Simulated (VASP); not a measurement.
A 71-atom supercell of AlN (wurtzite) holds Si on the Al site with a neighbouring N vacancy in charge state -2. It is relaxed twice, with the total moment held at 0 and at 2 μB. Calculation: PBE GGA, VASP's PBE PAW potentials (set 64) (plane waves; VASP). Settings: PREC = Normal, LREAL = Auto, ISYM = 0, NELECT = 286.0, EDIFF = 1E-5, 400 eV cut-off, 1×1×1 Γ-centred mesh, Gaussian smearing of 0.050 eV, potentials Al N Si.

The cell is charged, with a uniform compensating background. The supercell is sampled at Γ alone, which is coarse: total energies, pressure and levels can be off, energies of defects by several tenths of an eV.

### Question
Which spin state lies lower, and by how much?

### Answer
The state with 0 μB lies lower, by 0.19 eV.

The cell is a supercell with a defect, built from AlN (wurtzite).
